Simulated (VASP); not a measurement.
# LiVO2: structure and properties in VASP, part 2 of 6

What structure does LiVO2 take at this level, and what are its properties? Left out of this account: 1 further run (phonons: its modes failed a check). The start is a cell from a database of measured crystal structures.

VASP 6.6.1, plane waves and PAW; the level of theory is named at each step.

So far. Step 2 (Magnetic order: ferromagnetic): The run ends ferromagnetic with a largest moment of 1.82 μB, and the mesh shows no gap.

## Step 3: Magnetic order: antiferromagnetic, q = (0, 0, 1/2)

This step: r2SCAN, spin-polarised from an antiferromagnetic start; plane waves and PAW (Li_sv, V_sv, O) (VASP 6.6.1).

System of this step: LiVO2. The structure is trigonal, space group R-3m (No. 166). The conventional cell has a = 2.837 Å, b = 2.837 Å, c = 14.773 Å, α = 90.00°, β = 90.00°, γ = 120.00°. Nearest to Li lie 6 O at 2.12 Å. V has 6 O at 1.98 Å nearest. Nearest to O lie 3 V at 1.98 Å and 3 Li at 2.12 Å. Farther neighbours and most contacts between anions are not listed.

Next, a pattern with opposite moments, which needs a doubled cell; q is given in the reciprocal vectors of the primitive cell.

The input, INCAR:

```
SYSTEM = LiVO2
PREC = Accurate
ENCUT = 650
EDIFF = 1E-06
NELM = 100
ISMEAR = 0
SIGMA = 0.05
LREAL = .FALSE.
ALGO = Normal
METAGGA = R2SCAN
LASPH = .TRUE.
NBANDS = 40
ISPIN = 2
MAGMOM = 0 0 2 -2 0 0 0 0
LMAXMIX = 4
LORBIT = 11
LWAVE = .FALSE.
LCHARG = .FALSE.
KPAR = 8
ISIF = 2
```

The input, POSCAR:

```
LiVO2
1.0
   -2.8373000000      0.0000000000      0.0000000000
    1.4186500000     -2.4571738782      0.0000000000
    2.8373000000      1.6381159188      9.8489333334
Li V O
2 2 4
Direct
    0.0000000000      0.0000000000      0.0000000000
    0.0000000000      0.0000000000      0.5000000000
    0.0000000000      0.5000000000      0.2500000000
    0.0000000000      0.5000000000      0.7500000000
    0.4836000000      0.2418000000      0.3627000000
    0.4836000000      0.2418000000      0.8627000000
    0.5164000000      0.7582000000      0.1373000000
    0.5164000000      0.7582000000      0.6373000000
```

The input, KPOINTS:

```
Automatic mesh
0
Gamma
9 9 9
0 0 0
```

PAW data sets: Li_sv, V_sv and O (PBE family, release 64).

The run is started by

```console
> mpirun -np 8 vasp_std
```

Output:

```text
[banner, memory and clock lines left out]
running    8 mpi-ranks, on    1 nodes
 distrk:  each k-point on    1 cores,    8 groups
 distr:  one band on    1 cores,    1 groups

 POSCAR found type information on POSCAR LiV O
 POSCAR found :  3 types and       8 ions
 [... a notice as in an earlier step ...]

 [... a notice as in an earlier step ...]

 LDA part: xc-table for (None), standard interpolation
 POSCAR, INCAR and KPOINTS ok, starting setup
 FFT: planning ... GRIDC
 FFT: planning ... GRID_SOFT
 FFT: planning ... GRID
 WAVECAR not read
 entering main loop
       N       E                     dE             d eps       ncg     rms          rms(c)
DAV:   1     0.782122703558E+03    0.78212E+03   -0.35566E+04 13600   0.188E+03
DAV:   2    -0.369707006246E+02   -0.81909E+03   -0.77932E+03 14416   0.547E+02
DAV:   3    -0.102056862533E+03   -0.65086E+02   -0.64098E+02 18592   0.160E+02
DAV:   4    -0.104450133847E+03   -0.23933E+01   -0.23782E+01 21456   0.258E+01
DAV:   5    -0.104532087681E+03   -0.81954E-01   -0.81936E-01 17880   0.332E+00    0.469E+01
DAV:   6    -0.760221880348E+02    0.28510E+02   -0.59902E+01 15024   0.667E+01    0.140E+01
DAV:   7    -0.770146977181E+02   -0.99251E+00   -0.88930E+00 14560   0.269E+01    0.146E+01
DAV:   8    -0.770639961882E+02   -0.49298E-01   -0.45494E-01 16208   0.419E+00    0.825E+00
DAV:   9    -0.771500101490E+02   -0.86014E-01   -0.23307E-01 16280   0.311E+00    0.186E+00
DAV:  10    -0.771663559902E+02   -0.16346E-01   -0.67674E-02 16520   0.154E+00    0.850E-01
DAV:  11    -0.771686790453E+02   -0.23231E-02   -0.10866E-02 15016   0.837E-01    0.415E-01
DAV:  12    -0.771703596919E+02   -0.16806E-02   -0.20231E-03 15904   0.310E-01    0.166E-01
DAV:  13    -0.771705923846E+02   -0.23269E-03   -0.10569E-03 15480   0.129E-01    0.753E-02
DAV:  14    -0.771707427555E+02   -0.15037E-03   -0.45559E-04 15640   0.723E-02    0.374E-02
DAV:  15    -0.771707813228E+02   -0.38567E-04   -0.25826E-05 16248   0.334E-02    0.145E-02
DAV:  16    -0.771707769880E+02    0.43348E-05   -0.40725E-06 14144   0.143E-02    0.792E-03
DAV:  17    -0.771707776710E+02   -0.68296E-06   -0.73065E-07  8376   0.647E-03
   1 F= -.77170778E+02 E0= -.77169460E+02  d E =-.263471E-02  mag=     0.0000
```

The job ended after 2.6 min (8 MPI ranks of Intel Xeon 6975P-C (Granite Rapids), shared host; peak memory 4.7 GiB).

From OUTCAR (step 3):

```text
  LATTYP: Found a trigonal (rhomboedric) cell.
 ALAT       =     9.9842331488
 COS(alpha) =     0.9596214153

The static configuration has the point symmetry D_3d.

 Found     85 irreducible k-points:

   k-points           NKPTS =     85   k-points in BZ     NKDIM =     85   number of bands    NBANDS=     40

   dimension x,y,z NGX =    24 NGY =   24 NGZ =   90
   dimension x,y,z NGXF=    48 NGYF=   48 NGZF=  180

   ENCUT  =  650.0 eV  47.77 Ry    6.91 a.u.   5.90  5.90 21.58*2*pi/ulx,y,z

   NELECT =      56.0000    total number of electrons

 E-fermi :   7.8938

 spin component 1
 k-point     1 :       0.0000    0.0000    0.0000
  band No.  band energies     occupation
    ...
     24       4.1553      1.00000
     25       4.2656      1.00000
     26       4.2657      1.00000
     27       6.4418      1.00000
     28       6.4418      1.00000
     29       7.9773      0.00905
     30       9.7292      0.00000
     31       9.7988      0.00000
     32       9.7992      0.00000
     33      11.0724      0.00000
    ...

 k-point     2 :       0.1111    0.0000    0.0000
  band No.  band energies     occupation
    ...
     24       3.8338      1.00000
     25       3.8970      1.00000
     26       4.0716      1.00000
     27       6.5430      1.00000
     28       6.7487      1.00000
     29       8.0314      0.00005
     30       9.6033      0.00000
     31       9.9055      0.00000
     32      10.0491      0.00000
     33      10.7818      0.00000
    ...

 k-point     3 :       0.2222    0.0000    0.0000
  band No.  band energies     occupation
    ...
     24       3.4256      1.00000
     25       3.6836      1.00000
     26       3.8340      1.00000
     27       6.5009      1.00000
     28       7.2650      1.00000
     29       8.1620      0.00000
     30       9.1989      0.00000
     31      10.2330      0.00000
     32      10.5676      0.00000
     33      10.5828      0.00000
    ...

 k-point     4 :       0.3333    0.0000    0.0000
  band No.  band energies     occupation
    ...
     24       3.1509      1.00000
     25       3.3326      1.00000
     26       3.4022      1.00000
     27       6.3239      1.00000
     28       7.6541      1.00000
     29       8.3425      0.00000
     30       8.7651      0.00000
     31      10.6292      0.00000
     32      10.8704      0.00000
     33      11.0538      0.00000
    ...

  Total        6.7678691      6.7678691      1.5465929     -0.0000000      0.0000000      0.0000000
  in kB      157.9182005    157.9182005     36.0874535     -0.0000000      0.0000000      0.0000000
  external PRESSURE =     117.3079515 kB  Pullay stress =       0.0000000 kB

  energy-cutoff  :      650.00
  volume of cell :       68.66
      direct lattice vectors                 reciprocal lattice vectors
    -2.837300000  0.000000000  0.000000000    -0.352447750 -0.203485803  0.135378450
     1.418650000 -2.457173878  0.000000000     0.000000000 -0.406971606  0.067689225
     2.837300000  1.638115919  9.848933333     0.000000000  0.000000000  0.101533838

 POSITION                                       TOTAL-FORCE (eV/Angst)
 -----------------------------------------------------------------------------------
      0.00000      0.00000      0.00000        -0.000000      0.000000      0.000000
      1.41865      0.81906      4.92447        -0.000000      0.000000      0.000000
      1.41865     -0.81906      2.46223        -0.000000     -0.000000      0.000000
      2.83730      0.00000      7.38670        -0.000000      0.000000     -0.000000
     -0.00000      0.00000      3.57221        -0.000000      0.000000      0.980922
      1.41865      0.81906      8.49667         0.000000      0.000000      0.980922
      0.00000     -1.63812      1.35226        -0.000000     -0.000000     -0.980922
      1.41865     -0.81906      6.27673         0.000000     -0.000000     -0.980922
 -----------------------------------------------------------------------------------
    total drift:                                0.000000     -0.000000      0.000000

  FREE ENERGIE OF THE ION-ELECTRON SYSTEM (eV)
  ---------------------------------------------------
  free  energy   TOTEN  =       -77.1707776710 eV

  energy  without entropy=      -77.1681429617  energy(sigma->0) =      -77.16946032

 total charge
# of ion       s       p       d       tot
------------------------------------------
    1        2.012   0.015   0.000   2.028
    2        2.012   0.015   0.000   2.028
    3        2.241   6.288   3.083  11.613
    4        2.241   6.288   3.083  11.613
    5        1.557   3.565   0.000   5.123
    6        1.557   3.565   0.000   5.123
    7        1.557   3.565   0.000   5.123
    8        1.557   3.565   0.000   5.123
--------------------------------------------------
tot         14.738  26.867   6.166  47.771

 magnetization (x)
# of ion       s       p       d       tot
------------------------------------------
    1        0.000   0.000   0.000   0.000
    2        0.000   0.000   0.000   0.000
    3        0.016   0.014   1.789   1.819
    4       -0.016  -0.014  -1.789  -1.819
    5        0.001   0.025   0.000   0.026
    6       -0.001  -0.025   0.000  -0.026
    7        0.001   0.025   0.000   0.026
    8       -0.001  -0.025   0.000  -0.026
--------------------------------------------------
tot          0.000   0.000   0.000   0.000

[... 1 part as in an earlier step ...]

[... 6 further parts left out ...]
```

This step gave:

```yaml
scf_cycles: 17
electrons: 56
bands: 40
free_energy_toten: -77.1708 eV
energy_at_zero_smearing: -77.1695 eV
fermi_energy: 7.894 eV
pressure: 11.73 GPa
```

Spin moment in the PAW sphere by atom:

```
atom  spin moment in the PAW sphere (μB)
 Li1                                0.00
 Li2                                0.00
  V3                                1.82
  V4                               -1.82
  O5                                0.03
  O6                               -0.03
  O7                                0.03
  O8                               -0.03
```

Force by atom:

```
atom  x (eV/Å)  y (eV/Å)  z (eV/Å)   size
 Li1     0.000     0.000     0.000  0.000
 Li2     0.000     0.000     0.000  0.000
  V3     0.000     0.000     0.000  0.000
  V4     0.000     0.000     0.000  0.000
  O5     0.000     0.000     0.981  0.981
  O6     0.000     0.000     0.981  0.981
  O7     0.000     0.000    -0.981  0.981
  O8     0.000     0.000    -0.981  0.981
```

The energy lies -0.5 meV an atom from the first pattern. The run ends antiferromagnetic with a largest moment of 1.82 μB, and the mesh shows no gap.

## Step 4: Magnetic order: antiferromagnetic, q = (1/2, 1/2, 1/2)

Next, a pattern with opposite moments, which needs a doubled cell; q is given in the reciprocal vectors of the primitive cell.

INCAR is that of step 3.

The input, POSCAR:

```
LiVO2
1.0
   -5.6746000000      0.0000000000      0.0000000000
   -1.4186500000     -2.4571738782      0.0000000000
   -1.4186500000      0.8190579594      4.9244666667
Li V O
2 2 4
Direct
    0.0000000000      0.0000000000      0.0000000000
    0.5000000000      0.0000000000      0.0000000000
    0.5000000000      0.5000000000      0.5000000000
    0.0000000000      0.5000000000      0.5000000000
    0.7582000000      0.2418000000      0.7254000000
    0.2582000000      0.2418000000      0.7254000000
    0.7418000000      0.7582000000      0.2746000000
    0.2418000000      0.7582000000      0.2746000000
```

The input, KPOINTS:

```
Automatic mesh
0
Gamma
9 9 5
0 0 0
```

The run is started by

```console
> mpirun -np 8 vasp_std
```

Output:

```text
[... set-up lines as in an earlier step ...]
 entering main loop
       N       E                     dE             d eps       ncg     rms          rms(c)
DAV:   1     0.783181453062E+03    0.78318E+03   -0.35495E+04 18408   0.188E+03
DAV:   2    -0.371636538745E+02   -0.82035E+03   -0.78091E+03 19392   0.548E+02
DAV:   3    -0.102196966484E+03   -0.65033E+02   -0.63995E+02 24976   0.160E+02
DAV:   4    -0.104675624569E+03   -0.24787E+01   -0.24635E+01 29648   0.259E+01
DAV:   5    -0.104758108477E+03   -0.82484E-01   -0.82475E-01 23856   0.340E+00    0.469E+01
DAV:   6    -0.765876566958E+02    0.28170E+02   -0.60513E+01 20824   0.671E+01    0.129E+01
DAV:   7    -0.771552828099E+02   -0.56763E+00   -0.84523E+00 19384   0.265E+01    0.143E+01
DAV:   8    -0.772341373374E+02   -0.78855E-01   -0.62163E-01 23920   0.461E+00    0.751E+00
DAV:   9    -0.773139666546E+02   -0.79829E-01   -0.10288E+00 23512   0.442E+00    0.197E+00
DAV:  10    -0.773344784324E+02   -0.20512E-01   -0.12328E-01 21576   0.216E+00    0.161E+00
DAV:  11    -0.773428851536E+02   -0.84067E-02   -0.29884E-02 20520   0.136E+00    0.712E-01
DAV:  12    -0.773480345595E+02   -0.51494E-02   -0.92354E-03 21464   0.573E-01    0.213E-01
DAV:  13    -0.773487313470E+02   -0.69679E-03   -0.15796E-03 21416   0.220E-01    0.128E-01
DAV:  14    -0.773489769653E+02   -0.24562E-03   -0.90859E-04 20960   0.117E-01    0.563E-02
DAV:  15    -0.773490177863E+02   -0.40821E-04   -0.16316E-04 23632   0.528E-02    0.283E-02
DAV:  16    -0.773490311654E+02   -0.13379E-04   -0.49571E-05 24608   0.348E-02    0.106E-02
DAV:  17    -0.773490317491E+02   -0.58372E-06   -0.32644E-06 16096   0.150E-02
   1 F= -.77349032E+02 E0= -.77349032E+02  d E =-.734280E-12  mag=    -0.0000
```

It took 3.4 min on 8 MPI ranks; peak memory 5.7 GiB.

From OUTCAR (step 4):

```text
  LATTYP: Found a simple monoclinic cell.
 ALAT       =     4.9143477563
 B/A-ratio  =     0.5773502692
 C/A-ratio  =     1.0560461448
 COS(beta)  =    -0.3156427728

 Subroutine GETGRP returns: Found  4 space group operations
 (whereof  4 operations were pure point group operations)

The static configuration has the point symmetry C_2h.

 Found    115 irreducible k-points:

   k-points           NKPTS =    115   k-points in BZ     NKDIM =    115   number of bands    NBANDS=     40

   dimension x,y,z NGX =    48 NGY =   24 NGZ =   48
   dimension x,y,z NGXF=    96 NGYF=   48 NGZF=   96

   ENCUT  =  650.0 eV  47.77 Ry    6.91 a.u.  11.80  5.90 10.79*2*pi/ulx,y,z

   NELECT =      56.0000    total number of electrons

 E-fermi :   7.6315

 spin component 1
 k-point     1 :       0.0000    0.0000    0.0000
  band No.  band energies     occupation
    ...
     24       3.6870      1.00000
     25       4.2366      1.00000
     26       4.2564      1.00000
     27       6.3295      1.00000
     28       6.9164      1.00000
     29       7.8465      0.00000
     30       8.8207      0.00000
     31      10.4031      0.00000
     32      10.4528      0.00000
     33      11.2269      0.00000
    ...

 k-point     2 :       0.1111    0.0000   -0.0000
  band No.  band energies     occupation
    ...
     24       3.7405      1.00000
     25       4.0658      1.00000
     26       4.1725      1.00000
     27       6.3750      1.00000
     28       6.9645      1.00000
     29       7.8868      0.00000
     30       8.8172      0.00000
     31      10.3585      0.00000
     32      10.4572      0.00000
     33      11.1957      0.00000
    ...

 k-point     3 :       0.2222    0.0000   -0.0000
  band No.  band energies     occupation
    ...
     24       3.4949      1.00000
     25       3.9008      1.00000
     26       4.0089      1.00000
     27       6.4740      1.00000
     28       7.0784      1.00000
     29       7.9849      0.00000
     30       8.8027      0.00000
     31      10.2580      0.00000
     32      10.4774      0.00000
     33      11.1099      0.00000
    ...

 k-point     4 :       0.3333    0.0000   -0.0000
  band No.  band energies     occupation
    ...
     24       3.3208      1.00000
     25       3.8094      1.00000
     26       3.9318      1.00000
     27       6.5664      1.00000
     28       7.1965      1.00000
     29       8.0966      0.00000
     30       8.7743      0.00000
     31      10.1662      0.00000
     32      10.5258      0.00000
     33      10.9687      0.00000
    ...

  Total        5.6213506      4.5703768      2.5235208     -0.9101700      0.8576851     -1.4854520
  in kB      131.1658892    106.6429731     58.8826210    -21.2374683     20.0128117    -34.6608210
  external PRESSURE =      98.8971611 kB  Pullay stress =       0.0000000 kB

  energy-cutoff  :      650.00
  volume of cell :       68.66
      direct lattice vectors                 reciprocal lattice vectors
    -5.674600000  0.000000000  0.000000000    -0.176223875  0.101742902 -0.067689225
    -1.418650000 -2.457173878  0.000000000     0.000000000 -0.406971606  0.067689225
    -1.418650000  0.819057959  4.924466667     0.000000000  0.000000000  0.203067676

 POSITION                                       TOTAL-FORCE (eV/Angst)
 -----------------------------------------------------------------------------------
      0.00000      0.00000      0.00000         0.000000     -0.000000      0.000000
     -2.83730      0.00000      0.00000         0.000000     -0.000000      0.000000
     -4.25595     -0.81906      2.46223        -0.000000     -0.000000      0.000000
     -1.41865     -0.81906      2.46223        -0.000000     -0.000000      0.000000
     -5.67460      0.00000      3.57221        -0.330048      0.190553      1.200573
     -2.83730      0.00000      3.57221        -0.330048      0.190553      1.200573
     -5.67460     -1.63812      1.35226         0.330048     -0.190553     -1.200573
     -2.83730     -1.63812      1.35226         0.330048     -0.190553     -1.200573
 -----------------------------------------------------------------------------------
    total drift:                                0.000000     -0.000000     -0.000000

  FREE ENERGIE OF THE ION-ELECTRON SYSTEM (eV)
  ---------------------------------------------------
  free  energy   TOTEN  =       -77.3490317491 eV

  energy  without entropy=      -77.3490317491  energy(sigma->0) =      -77.34903175

 total charge
# of ion       s       p       d       tot
------------------------------------------
    1        2.013   0.015   0.000   2.028
    2        2.013   0.015   0.000   2.028
    3        2.244   6.289   3.072  11.605
    4        2.244   6.289   3.072  11.605
    5        1.558   3.564   0.000   5.121
    6        1.558   3.564   0.000   5.121
    7        1.558   3.564   0.000   5.121
    8        1.558   3.564   0.000   5.121
--------------------------------------------------
tot         14.744  26.863   6.143  47.750

 magnetization (x)
# of ion       s       p       d       tot
------------------------------------------
    1       -0.000  -0.000   0.000  -0.001
    2        0.000   0.000   0.000   0.001
    3        0.013   0.015   1.624   1.652
    4       -0.013  -0.015  -1.624  -1.652
    5        0.000   0.006   0.000   0.006
    6       -0.000  -0.006   0.000  -0.006
    7       -0.000  -0.006   0.000  -0.006
    8        0.000   0.006   0.000   0.006
--------------------------------------------------
tot          0.000   0.000   0.000   0.000

[... 6 further parts left out ...]
```

The gap is read on the k-mesh alone, so it is an upper bound where the band edges lie off the mesh. At this level the cell is under a pressure of 9.9 GPa, so at these settings it is away from equilibrium.

This step gave:

| Property | Result |
| --- | --- |
| irreducible k-points | 115 |
| symmetry operations | 4 |
| free energy (TOTEN) | -77.3490 eV |
| Fermi energy | 7.631 eV |
| pressure | 9.890 GPa |
| metallic | no |
| valence top at k | 0.2222, 0.3333, 0.2 |
| conduction bottom at k | 0, 0, 0 |
| least direct gap at k | 0, 0.2222, 0 |
| gap on the k-mesh | 0.4735 eV |
| least direct gap on the k-mesh | 0.6191 eV |

Spin moment in the PAW sphere by atom:

```
atom  spin moment in the PAW sphere (μB)
 Li1                                0.00
 Li2                                0.00
  V3                                1.65
  V4                               -1.65
  O5                                0.01
  O6                               -0.01
  O7                               -0.01
  O8                                0.01
```

Force by atom:

```
atom  x (eV/Å)  y (eV/Å)  z (eV/Å)  size
 Li1      0.00      0.00      0.00  0.00
 Li2      0.00      0.00      0.00  0.00
  V3      0.00      0.00      0.00  0.00
  V4      0.00      0.00      0.00  0.00
  O5     -0.33      0.19      1.20  1.26
  O6     -0.33      0.19      1.20  1.26
  O7      0.33     -0.19     -1.20  1.26
  O8      0.33     -0.19     -1.20  1.26
```

The energy lies -22.9 meV an atom from the first pattern. The run ends antiferromagnetic with a largest moment of 1.65 μB, and the mesh shows a gap of 0.47 eV.

(Continued in part 3 of 6.)

[Lines on the potential files, build, host, timing and source positions are cut from VASP's logs without a mark.]

[Logs are printed without paths, hosts, clocks, repeated set-up lines and the standing remarks that a program may print on its own settings, such as how far it seeks lower states.]

[Hosts, paths, dates, database ids (printed as entryN), source tags and the programs' standing remarks are cut or masked in the printed files.]

[A measured line is paired with the nearest computed mode of its activity, which favours agreement.]

[In band tables of VASP the shares of atoms and orbitals are scaled to a sum of 1 inside the atoms' spheres.]
